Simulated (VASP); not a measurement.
# Al16Si in VASP: further runs

Al16Si is run at these levels: PBE; tasks: single point.

Program: VASP 6.6.1. These are calculated values, not measurements. Logs are shortened: lines on timing, memory, paths and dates and some standing lists are left out, and cuts for length are marked.

## (1) The cell of the first run

The cell holds a slab with vacuum, 17 atoms: a = 8.100 Å, b = 5.728 Å, c = 17.296 Å, α = 90.00°, β = 90.00°, γ = 90.00°.

## (2) Single point, PBE

Input file INCAR:

```
SYSTEM = Al16Si
ALGO = Normal
EDIFF = 1E-6
ENCUT = 520
GGA = PE
ISIF = 2
ISMEAR = 0
LASPH = .True.
LCHARG = .False.
LREAL = Auto
LWAVE = .False.
NBANDS = 40
NELM = 80
PREC = Accurate
SIGMA = 0.1
```

Input file KPOINTS:

```
k-points
0
Gamma
  3 4 1
  0 0 0
```

Input file POSCAR:

```
Al16Si
1.0
    8.1000000000      0.0000000000      0.0000000000
    0.0000000000      5.7275650000      0.0000000000
    0.0000000000      0.0000000000     17.2956740000
Al Si
16 1
Direct
    0.2500000000      0.2499999564      0.0578179260
    0.7500000000      0.2499999564      0.0578179260
    0.2500000000      0.7500000436      0.0578179260
    0.7500000000      0.7500000436      0.0578179260
    0.0028151852     -0.0066401691      0.1355439516
    0.4971545679     -0.0065430947      0.1355286299
   -0.0010624691      0.4973429372      0.1355963347
    0.5010922222      0.4974408846      0.1355484036
    0.2498525926      0.2450868737      0.2290689568
    0.7498469136      0.2441086221      0.2158427015
    0.2500432099      0.7339289908      0.2228390174
    0.7499109877      0.7439901599      0.2202066829
    0.0024082716     -0.0289788069      0.3003349855
    0.4976425926     -0.0277665989      0.3002880952
   -0.0141072840      0.4889835384      0.3047718753
    0.5137122222      0.4898174006      0.3047158498
    0.7503825926      0.1793069131      0.3611355071
```

Potentials or basis: VASP PAW PBE potentials, release 64 (Al, Si).

The run is started by

```bash
$ cat potpaw_PBE.64/Al/POTCAR potpaw_PBE.64/Si/POTCAR > POTCAR
$ mpirun -np 1 vasp_std > vasp.out
```

OUTCAR:

```text
SYSTEM = Al16Si
   EDIFF = 1E-6
   ENCUT = 520
   GGA = PE
   ISIF = 2
   ISMEAR = 0
   LASPH = .True.
   LREAL = Auto
   NELM = 80
   PREC = Accurate

 ion  position               nearest neighbor table
   1  0.250  0.250  0.058-   7 2.82   8 2.82   6 2.82   5 2.82   3 2.86   3 2.86   9 2.96
   2  0.750  0.250  0.058-  10 2.73   8 2.81   7 2.81   6 2.86   5 2.86   4 2.86   4 2.86
   3  0.250  0.750  0.058-   6 2.79   5 2.79   8 2.83   7 2.84  11 2.86   1 2.86   1 2.86
   4  0.750  0.750  0.058-  12 2.81   5 2.82   6 2.82   8 2.82   7 2.82   2 2.86   2 2.86
   5  0.003  0.993  0.136-   3 2.79   4 2.82   1 2.82   7 2.84  13 2.85   2 2.86  10 2.86   7 2.89
                            12 2.89  11 2.92   9 2.95
   6  0.497  0.993  0.136-   3 2.79   4 2.82   1 2.82   8 2.84  14 2.85   2 2.86  10 2.86   8 2.89
                            12 2.89  11 2.91   9 2.95
   7  0.999  0.497  0.136-   2 2.81   1 2.82   4 2.82   3 2.84   5 2.84  10 2.85  12 2.86  11 2.87
                             5 2.89  15 2.93   9 2.97
   8  0.501  0.497  0.136-   2 2.81   1 2.82   4 2.82   3 2.83   6 2.84  10 2.84  12 2.86  11 2.87
                             6 2.89  16 2.93   9 2.97
   9  0.250  0.245  0.229-  11 2.80  14 2.83  13 2.83  15 2.87  16 2.87  11 2.93   5 2.95   6 2.95
                             1 2.96   7 2.97   8 2.97
  10  0.750  0.244  0.216-  17 2.54   2 2.73  15 2.83  16 2.83   8 2.84   7 2.85   6 2.86   5 2.86
                            12 2.86  12 2.87  14 2.95  13 2.96
  11  0.250  0.734  0.223-  13 2.77  14 2.77   9 2.80   3 2.86   8 2.87   7 2.87   6 2.91   5 2.92
                            16 2.92  15 2.92   9 2.93
  12  0.750  0.744  0.220-  13 2.79  14 2.79   4 2.81  16 2.81  15 2.82   8 2.86  10 2.86   7 2.86
                            10 2.87   6 2.89   5 2.89
  13  0.002  0.971  0.300-  17 2.59  15 2.77  11 2.77  12 2.79   9 2.83   5 2.85  10 2.96  15 2.97

  14  0.498  0.972  0.300-  17 2.59  16 2.77  11 2.77  12 2.79   9 2.83   6 2.85  10 2.95  16 2.97

  15  0.986  0.489  0.305-  13 2.77  17 2.78  12 2.82  10 2.83   9 2.87  11 2.92   7 2.93  13 2.97

  16  0.514  0.490  0.305-  14 2.77  17 2.79  12 2.81  10 2.83   9 2.87  11 2.92   8 2.93  14 2.97

  17  0.750  0.179  0.361-  10 2.54  13 2.59  14 2.59  15 2.78  16 2.79

  LATTYP: Found a simple orthorhombic cell.
 ALAT       =     5.7275650000
 B/A-ratio  =     1.4142135445
 C/A-ratio  =     3.0197254854

  Lattice vectors:

 A1 = (   0.0000000000,  -5.7275650000,   0.0000000000)
 A2 = (   8.1000000000,   0.0000000000,   0.0000000000)
 A3 = (   0.0000000000,   0.0000000000,  17.2956740000)

Analysis of symmetry for initial positions (statically):
=====================================================================
 Subroutine PRICEL returns:
 Original cell was already a primitive cell.

 Routine SETGRP: Setting up the symmetry group for a
 simple orthorhombic supercell.

 Subroutine GETGRP returns: Found  1 space group operations
[... 141 lines left out ...]
   NUPDOWN=      -1.0000    fix difference up-down
   EMIN   =  10.00;   EMAX   =-10.00  energy-range for DOS
   EFERMI =   0.00;   METHOD = LEGACY
   ISMEAR =     0;   SIGMA  =   0.10  broadening in eV -4-tet -1-fermi 0-gaus
   EFERMI_NEDOS =   21; number of points for ismear=-14 and -15
   IALGO  =     38    algorithm
   IMIX   =      4    mixing-type and parameters
     AMIX     =   0.40;   BMIX     =  1.00
     AMIX_MAG =   1.60;   BMIX_MAG =  1.00
  volume/ion in A,a.u.               =      47.20       318.52
  Fermi-wavevector in a.u.,A,eV,Ry     =   0.657575  1.242636  5.883220  0.432404
  Thomas-Fermi vector in A             =   1.729125
   LORBIT       =      0    0 simple, 1 ext, 2 COOP (PROOUT), +10 PAW based schemes
   GGA     = PE    functional components
   LHFCALC =     F    Hartree Fock is set to
   AEXX    =    0.0000 exact exchange contribution
   IVDW    =     0    specifies the selected vdW correction
   LEPSILON=     F    determine dielectric tensor
   LRPA    =     F    only Hartree local field effects (RPA)
 non-spin polarized calculation
 Gauss-broadening in eV      SIGMA  =   0.10
  energy-cutoff  :      520.00
  volume of cell :      802.40
 maximum number of plane-waves:     21630
   NGX = 31   NGY = 21   NGZ = 65

 number of electron      52.0000000 magnetization

 Free energy of the ion-electron system (eV)
  ---------------------------------------------------
  ext. energy  EPLUGINS =         0.00000000
  ---------------------------------------------------
  free energy    TOTEN  =       -59.64254317 eV

  energy without entropy =      -59.61885310  energy(sigma->0) =      -59.63069814

 E-fermi :   0.1004     XC(G=0):  -4.7317

 val. band max:        0.0656009949   @ k =   0.3333   0.0000   0.0000
 cond. band min:       0.1327891783   @ k =   0.3333   0.0000   0.0000
 fundamental gap:      0.0671881835
 Fermi energy:         0.1003952139

 k-point     1 :       0.0000    0.0000    0.0000
  band No.  band energies     occupation
      1     -10.2836      2.00000
      2      -8.7130      2.00000
      3      -7.9165      2.00000
      4      -7.8885      2.00000
      5      -6.6671      2.00000
      6      -5.7707      2.00000
[... 276 lines left out ...]
     37       2.8053      0.00000
     38       2.8405      0.00000
 [bands above 38 left out]

------------------------ aborting loop because EDIFF is reached ----------------------------------------

  FORCE on cell =-STRESS in cart. coord.  units (eV):
  Direction    XX          YY          ZZ          XY          YZ          ZX
  --------------------------------------------------------------------------------------
  -------------------------------------------------------------------------------------
  Total       -7.8925959     -8.5560067      0.5238109     -0.0083413      1.4082291     -0.0069065
  in kB      -15.7593360    -17.0839843      1.0459057     -0.0166553      2.8118450     -0.0137903
  external PRESSURE =     -10.5991382 kB  Pullay stress =       0.0000000 kB

 VOLUME and BASIS-vectors are now :
 -----------------------------------------------------------------------------
  energy-cutoff  :      520.00
  volume of cell :      802.40
      direct lattice vectors                 reciprocal lattice vectors
     8.100000000  0.000000000  0.000000000     0.123456790  0.000000000  0.000000000
     0.000000000  5.727565000  0.000000000     0.000000000  0.174594265  0.000000000
     0.000000000  0.000000000 17.295674000     0.000000000  0.000000000  0.057817926

 POSITION                                       TOTAL-FORCE (eV/Angst)
 -----------------------------------------------------------------------------------
      2.02500      1.43189      1.00000        -0.001101     -0.083950      0.134328
      6.07500      1.43189      1.00000         0.001502      0.030152     -0.084113
      2.02500      4.29567      1.00000        -0.000416      0.008989     -0.120361
      6.07500      4.29567      1.00000        -0.000033     -0.124196     -0.046697
      0.02280      5.68953      2.34432         0.005325     -0.013963      0.006228
      4.02695      5.69009      2.34406        -0.005420     -0.014291      0.006185
[... 9 lines left out ...]
      4.16107      2.80546      5.27027         0.096580      0.000241      0.015797
      6.07810      1.02699      6.24608        -0.004281      0.416657      0.050836
 -----------------------------------------------------------------------------------
    total drift:                                0.001711      0.015828     -0.010880

  FREE ENERGIE OF THE ION-ELECTRON SYSTEM (eV)
  ---------------------------------------------------
  free  energy   TOTEN  =       -59.6425431687 eV

  energy  without entropy=      -59.6188531037  energy(sigma->0) =      -59.63069814
```

stdout:

```text
POSCAR found type information on POSCAR AlSi
 POSCAR found :  2 types and      17 ions
 scaLAPACK will be used
 LDA part: xc-table for (Slater+PW92), standard interpolation
 POSCAR, INCAR and KPOINTS ok, starting setup
 FFT: planning ... GRIDC
 FFT: planning ... GRID_SOFT
 FFT: planning ... GRID
 WAVECAR not read
 entering main loop
```

Wall time 28 min (1 thread of AMD EPYC, shared host); peak memory 0.76 GiB.

What came out:

* Free energy: -59.6425 eV
* Largest force: 0.420 eV/Å
* Band gap on the k mesh: zero (bands 26 and 27 overlap by 0.75 eV)

Forces in eV/Å, atoms in the order of the input:
```
Al  -0.001 -0.084  0.134
Al   0.002  0.030 -0.084
Al   0.000  0.009 -0.120
Al   0.000 -0.124 -0.047
Al   0.005 -0.014  0.006
Al  -0.005 -0.014  0.006
Al   0.026 -0.009 -0.003
Al  -0.029 -0.010 -0.002
Al   0.001 -0.026  0.105
Al   0.002 -0.033 -0.087
Al   0.000 -0.005  0.063
Al   0.001 -0.038 -0.093
Al  -0.131 -0.049  0.018
Al   0.130 -0.055  0.021
Al  -0.093  0.005  0.015
Al   0.097  0.000  0.016
Si  -0.004  0.417  0.051
```

Levels at points of the mesh, in eV from the Fermi level:
```
           k point  band 22  band 23  band 24  band 25  band 26  band 27  band 28  band 29  band 30  band 31
(0.00, 0.00, 0.00)    -1.38    -1.04    -0.97    -0.76    -0.44    -0.18    -0.09     0.81     0.82     1.28
(0.00, 0.50, 0.00)    -0.87    -0.67    -0.44     0.22     0.57     0.65     0.68     0.92     1.12     1.24
```

Caveat: there is no dipole correction, which matters where the two faces differ.

## (3) Single point, PBE

Input file INCAR:

```
SYSTEM = Al16Si
PREC = Accurate
ENCUT = 520
EDIFF = 1E-6
ISMEAR = 0
SIGMA = 0.1
LREAL = Auto
LASPH = .True.
NELM = 80
ALGO = Normal
ISIF = 2
LWAVE = .False.
LCHARG = .False.
GGA = PE
NBANDS = 40
```

Input file KPOINTS:

```
Automatic mesh
0
Gamma
  3 4 1
  0 0 0
```

Input file POSCAR:

```
Al16Si
1.0
    8.1000000000      0.0000000000      0.0000000000
    0.0000000000      5.7275650000      0.0000000000
    0.0000000000      0.0000000000     17.2956740000
Al Si
16 1
Direct
    0.2500000000      0.2499999564      0.0578179260
    0.7500000000      0.2499999564      0.0578179260
    0.2500000000      0.7500000436      0.0578179260
    0.7500000000      0.7500000436      0.0578179260
    0.0033014815      0.0040151443      0.1349355914
    0.4966988889      0.0040149697      0.1349350132
   -0.0036888889      0.5010865874      0.1359856806
    0.5036887654      0.5010867620      0.1359860275
    0.2499996296      0.2659156203      0.2213899268
    0.7500004938      0.2512594794      0.2228745755
    0.2499998765      0.7476845745      0.2251716238
    0.7500006173      0.7499352692      0.2192137757
    0.0156938272      0.0175826900      0.2972539839
    0.4843055556      0.0175846106      0.2972526540
   -0.0116553086      0.5081033563      0.3056676485
    0.5116581481      0.5081051023      0.3056685735
    0.7499970370     -0.0895560330      0.3597585153
```

Potentials or basis: VASP PAW PBE potentials, release 64 (Al, Si).

The run is started by

```bash
$ cat potpaw_PBE.64/Al/POTCAR potpaw_PBE.64/Si/POTCAR > POTCAR
$ mpirun -np 1 vasp_std > vasp.out
```

It took 16 min on 1 thread of AMD EPYC, shared host; peak memory 0.75 GiB.

It converged, with:

```
Free energy            : -59.3046 eV
Largest force          : 0.550 eV/Å
Band gap on the k mesh : zero (bands 26 and 27 overlap by 0.71 eV)
```

Forces on the atoms (eV/Å):
```
Al   0.000 -0.028 -0.138
Al   0.000  0.190  0.020
Al   0.000  0.056  0.071
Al   0.000 -0.123 -0.010
Al  -0.016  0.024 -0.024
Al   0.016  0.024 -0.024
Al   0.034  0.007 -0.019
Al  -0.034  0.007 -0.019
Al   0.000  0.080  0.007
Al   0.000 -0.028  0.069
Al   0.000 -0.007  0.061
Al   0.000  0.007 -0.018
Al   0.038  0.125 -0.009
Al  -0.038  0.125 -0.009
Al   0.027  0.045 -0.001
Al  -0.027  0.045 -0.001
Si   0.000 -0.548  0.042
```

Levels at points of the mesh, in eV from the Fermi level:
```tsv
k point	band 24	band 25	band 26	band 27	band 28	band 29
(0.00, 0.00, 0.00)	-1.13	-0.57	-0.47	-0.25	-0.15	0.74
(0.00, 0.50, 0.00)	-0.23	0.20	0.45	0.52	0.53	0.95
```

Caveat: there is no dipole correction, which matters where the two faces differ.

(Continued in part 2 of 2.)

The gap in the log of VASP goes by the Fermi energy; the results here count the filled bands.